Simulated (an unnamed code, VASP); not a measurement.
# GaSbCl2 (honeycomb GaSb sheet capped with Cl on both sides): VASP beside the unnamed code, part 2 of 2

One calculation is typed for both programs; each brings its own data sets. How far apart do they land? Of the first pair: The structure shown is the start of the unnamed-code relaxation below; VASP solves that cell, so the two are compared at the walk's first step.

VASP 6.6.1 and the unnamed code.

So far: The structure; the unnamed code: relaxation, PBE; VASP: single point, PBE, start cell, pair 1.

**3. VASP: single point, PBE, start cell, pair 1 (continued)**

Level of this step: PBE; plane waves and PAW (Ga_d, Sb, Cl) (VASP).

Numbers of over 12 decimals in the logs are rounded to 6 here.

OUTCAR, selected parts (step 3):

```text
ion  position               nearest neighbor table
   1  0.333  0.667  0.522-   3 2.18   2 2.72   2 2.72   2 2.72
   2  0.667  0.333  0.483-   4 2.36   1 2.72   1 2.72   1 2.72
   3  0.333  0.667  0.642-   1 2.18
   4  0.667  0.333  0.353-   2 2.36

  LATTYP: Found a hexagonal cell.
 ALAT       =     4.5462680000
 C/A-ratio  =     4.0142816042

 Subroutine GETGRP returns: Found  6 space group operations
 (whereof  6 operations were pure point group operations)

The static configuration has the point symmetry C_3v.

 Found      7 irreducible k-points:

   k-points           NKPTS =      7   k-points in BZ     NKDIM =      7   number of bands    NBANDS=     22

   dimension x,y,z NGX =    30 NGY =   30 NGZ =  120
   dimension x,y,z NGXF=    60 NGYF=   60 NGZF=  240

   ENCUT  =  400.0 eV  29.40 Ry    5.42 a.u.   7.41  7.41 29.76*2*pi/ulx,y,z

   NELECT =      32.0000    total number of electrons

 k-points in reciprocal lattice and weights: Automatic mesh
   0.00000000  0.00000000  0.00000000       0.028
   0.16666667 -0.00000000  0.00000000       0.167
   0.33333333  0.00000000  0.00000000       0.167
   0.50000000  0.00000000  0.00000000       0.083
   0.16666667  0.16666667  0.00000000       0.167
   0.33333333  0.16666667  0.00000000       0.333
   0.33333333  0.33333333  0.00000000       0.056

 average (electrostatic) potential at core
       1 -73.4886       2 -96.0856       3 -98.0622       4 -98.6179

 E-fermi :  -3.2196

 k-point     1 :       0.0000    0.0000    0.0000
  band No.  band energies     occupation
    ...
     12      -5.8493      2.00000
     13      -5.2444      2.00000
     14      -5.2444      2.00000
     15      -3.3867      1.93162
     16      -3.3867      1.93161
     17      -3.0902      0.13981
     18      -1.4555      0.00000
     19       0.4985      0.00000
     20       0.4985      0.00000
     21       2.0068      0.00000
    ...

 k-point     2 :       0.1667   -0.0000    0.0000
  band No.  band energies     occupation
    ...
     12      -5.9308      2.00000
     13      -5.3875      2.00000
     14      -5.2920      2.00000
     15      -4.6204      2.00000
     16      -3.6338      1.99949
     17      -1.6967      0.00000
     18      -1.2780      0.00000
     19       0.5926      0.00000
     20       1.2259      0.00000
     21       2.4192      0.00000
    ...

 k-point     3 :       0.3333    0.0000    0.0000
  band No.  band energies     occupation
    ...
     12      -6.1025      2.00000
     13      -5.5719      2.00000
     14      -5.3799      2.00000
     15      -5.1975      2.00000
     16      -3.9718      2.00000
     17      -1.5819      0.00000
     18      -0.9148      0.00000
     19       1.5713      0.00000
     20       2.6665      0.00000
     21       2.6697      0.00000
    ...

  Total       -0.1454665     -0.1454665     -0.1286515      0.0000000      0.0000000      0.0000000
  in kB       -0.7134604     -0.7134606     -0.6309890      0.0000000      0.0000000      0.0000000
  external PRESSURE =      -0.6859700 kB  Pullay stress =       0.0000000 kB

  energy-cutoff  :      400.00
  volume of cell :      326.67
      direct lattice vectors                 reciprocal lattice vectors
     4.546268000  0.000000000  0.000000000     0.219960636  0.126994319  0.000000000
    -2.273134000  3.937184000  0.000000000     0.000000000  0.253988638  0.000000000
     0.000000000  0.000000000 18.250000000     0.000000000  0.000000000  0.054794521

 POSITION                                       TOTAL-FORCE (eV/Angst)
 -----------------------------------------------------------------------------------
      0.00000      2.62479      9.52926         0.000000      0.000000      0.022366
      2.27313      1.31239      8.81167         0.000000      0.000000     -0.021441
      0.00000      2.62479     11.71073        -0.000000     -0.000000     -0.010488
      2.27313      1.31239      6.44834        -0.000000      0.000000      0.009564
 -----------------------------------------------------------------------------------
    total drift:                               -0.000000      0.001292      0.003069

  FREE ENERGIE OF THE ION-ELECTRON SYSTEM (eV)
  ---------------------------------------------------
  free  energy   TOTEN  =       -13.1206442651 eV

  energy  without entropy=      -13.1190732992  energy(sigma->0) =      -13.11985878

 total charge
# of ion       s       p       d       tot
------------------------------------------
    1        0.889   0.718   9.998  11.605
    2        1.156   1.203   0.043   2.402
    3        1.605   3.494   0.000   5.099
    4        1.610   3.472   0.000   5.081
--------------------------------------------------
tot          5.259   8.887  10.042  24.188

[... 3 further parts left out ...]
```

**4. Side by side**

Known differences besides the potentials themselves: the data sets hold 42 valence electrons in the unnamed code (on its default PAW (the set named soft_2) files) and 32 in VASP; the cutoff is 420 eV in the unnamed code and 400 eV in VASP. Total energies have different zeros and are not compared.

The largest component of a force difference here is 19 meV/Å. Where the cell holds vacuum, a pressure given here is an average over it and none of the material.

**5. The unnamed code: relaxation, PBE**

This run makes the geometry at which the two programs are then compared.

The structure compared here is the end of the unnamed-code relaxation.

This is the run of step 2 again, met here at its other cell.

**6. VASP: single point, PBE, cell relaxed in part, pair 2**

The same cell, functional, mesh and smearing now go to VASP, with its own data sets.

Contents of INCAR:

```
SYSTEM = GaSbCl2
PREC = Accurate
ENCUT = 500
EDIFF = 1E-06
NELM = 120
ISMEAR = -1
SIGMA = 0.05
LREAL = .FALSE.
ALGO = Normal
GGA = PE
NBANDS = 22
LORBIT = 11
LWAVE = .FALSE.
LCHARG = .FALSE.
ISIF = 2
LASPH = .TRUE.
GGA_COMPAT = .FALSE.
EFERMI = MIDGAP
```

Contents of POSCAR:

```
GaSbCl2
1.0
    4.5414558492     -0.0000002838      0.0000000000
   -2.2707276788      3.9330162774      0.0000000000
    0.0000000000      0.0000000000     18.2500000000
Ga Sb Cl
1 1 2
Direct
    0.3333333333      0.6666666667      0.5222822430
    0.6666666667      0.3333333333      0.4826608447
    0.3333333333      0.6666666667      0.6418193955
    0.6666666667      0.3333333333      0.3532375166
```

Contents of KPOINTS:

```
Automatic mesh
0
Gamma
6 6 1
0 0 0
```

PAW data sets: Ga_d, Sb and Cl (PBE family, release 64).

Started as:

```console
$ mpirun -np 1 vasp_std
```

The program printed:

```text
[... set-up lines as in an earlier step ...]
 entering main loop
       N       E                     dE             d eps       ncg     rms          rms(c)
DAV:   1     0.246698321330E+03    0.24670E+03   -0.12020E+04   308   0.115E+03
DAV:   2     0.267608778278E+02   -0.21994E+03   -0.21180E+03   444   0.247E+02
DAV:   3    -0.121909032167E+02   -0.38952E+02   -0.38427E+02   386   0.104E+02
DAV:   4    -0.136443669937E+02   -0.14535E+01   -0.14504E+01   402   0.252E+01
[...]
DAV:  21    -0.131215427961E+02   -0.13910E-05   -0.92190E-08   268   0.152E-03    0.262E-04
DAV:  22    -0.131215439673E+02   -0.11711E-05   -0.11373E-07   238   0.159E-03    0.385E-04
DAV:  23    -0.131215442292E+02   -0.26193E-06   -0.35444E-08   268   0.828E-04
   1 F= -.13121544E+02 E0= -.13120842E+02  d E =-.140485E-02
```

OUTCAR, selected parts (step 6):

```text
  Total       -0.0687329     -0.0687329     -0.0755708     -0.0000000     -0.0000000     -0.0000000
  in kB       -0.3378246     -0.3378246     -0.3714335     -0.0000000     -0.0000000     -0.0000000
  external PRESSURE =      -0.3490276 kB  Pullay stress =       0.0000000 kB

 POSITION                                       TOTAL-FORCE (eV/Angst)
 -----------------------------------------------------------------------------------
      0.00000      2.62201      9.53165        -0.000000      0.000000      0.017829
      2.27073      1.31101      8.80856         0.000000     -0.000000      0.004000
      0.00000      2.62201     11.71320         0.000000     -0.000000     -0.019644
      2.27073      1.31101      6.44658        -0.000000      0.000000     -0.002185
 -----------------------------------------------------------------------------------
    total drift:                                0.000000      0.000000      0.002349

  FREE ENERGIE OF THE ION-ELECTRON SYSTEM (eV)
  ---------------------------------------------------
  free  energy   TOTEN  =       -13.1215442292 eV

  energy  without entropy=      -13.1201393781  energy(sigma->0) =      -13.12084180

[... 1 part as in an earlier step ...]

[... 2 further parts left out ...]
[key lines of the parts left out:]
E-fermi :  -3.1988
```

**7. Side by side**

What differs besides the data sets and the points named for the pairs above, as far as they apply: the data sets hold 42 valence electrons in the unnamed code (on its default PAW (the set named soft_2) files) and 32 in VASP; the cutoff is 420 eV in the unnamed code and 500 eV in VASP; the unnamed code's pressure holds a Pulay correction, VASP's none. Total energies have different zeros and are not compared.

Compared:

```csv
quantity,unnamed code,VASP,difference
pressure (GPa),-0.01,-0.03,+0.02
gap on the k mesh (eV),0.305,0.312,-0.007
```

The largest component of a force difference here is 19 meV/Å. A gap on the mesh is an upper bound, since the band edges may lie between its points. Where the cell holds vacuum, a pressure given here is an average over it and none of the material.

**8. Outcome**

| Item | Value |
| --- | --- |
| r.m.s. force difference (single point, PBE, start cell, pair 1) | 7.7 meV/Å |
| difference in gap on the k mesh (single point, PBE, cell relaxed in part, pair 2) | -0.0068 eV |
| r.m.s. force difference (single point, PBE, cell relaxed in part, pair 2) | 7.7 meV/Å |

**Reading.** The r.m.s. force difference is 7.7 meV/Å (single point, PBE, start cell, pair 1), within the 12 meV/Å picked in this series as the mark of a large difference. The data sets hold unlike numbers of valence electrons (42 in the unnamed code and 32 in VASP), so part of the differences may come from the potentials. How closely two codes agree says nothing of how well the functional describes the real material.

[Lines on the potential files, build, host, timing and source positions are cut from VASP's logs without a mark.]

[Logs are printed without paths, hosts, clocks, repeated set-up lines and the standing remarks that a program may print on its own settings, such as how far it seeks lower states.]

[Hosts, paths, dates, database ids (printed as entryN), source tags and the programs' standing remarks are cut or masked in the printed files.]

[VASP runs that did not converge can be left out without a line of their own.]
